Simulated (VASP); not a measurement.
Consider the following.

```xyz
4
Lattice="3.4942 0.0000 0.0000 0.0000 3.4942 0.0000 0.0000 0.0000 6.1160" Properties=species:S:1:pos:R:3 pbc="T T T"
Pt     1.7471     0.0000     3.0580
Pt     0.0000     1.7471     0.0000
S      0.0000     0.0000     4.5870
S      0.0000     0.0000     1.5290
```

Computed with r2SCAN meta-GGA, VASP's PBE PAW potentials (set 64) (plane waves; VASP). Settings: 400 eV cut-off, 7×7×4 Γ-centred mesh, tetrahedra with Blöchl corrections, potentials Pt S.

The cores are frozen, which limits the accuracy of field gradients.

### Question
Give the principal components of the electric field gradient (V/Å²) and the asymmetry η at each nucleus.

### Answer

| atom | Vxx | Vyy | Vzz | η |
|---|---|---|---|---|
| Pt1 | -271.5 | -101.3 | 372.8 | 0.46 |
| Pt2 | -271.5 | -101.3 | 372.8 | 0.46 |
| S3 | -12.1 | -12.1 | 24.3 | 0.00 |
| S4 | -12.1 | -12.1 | 24.3 | 0.00 |

The structure comes from a computed database's PtS entry (P4_2/mmc). It was relaxed first.
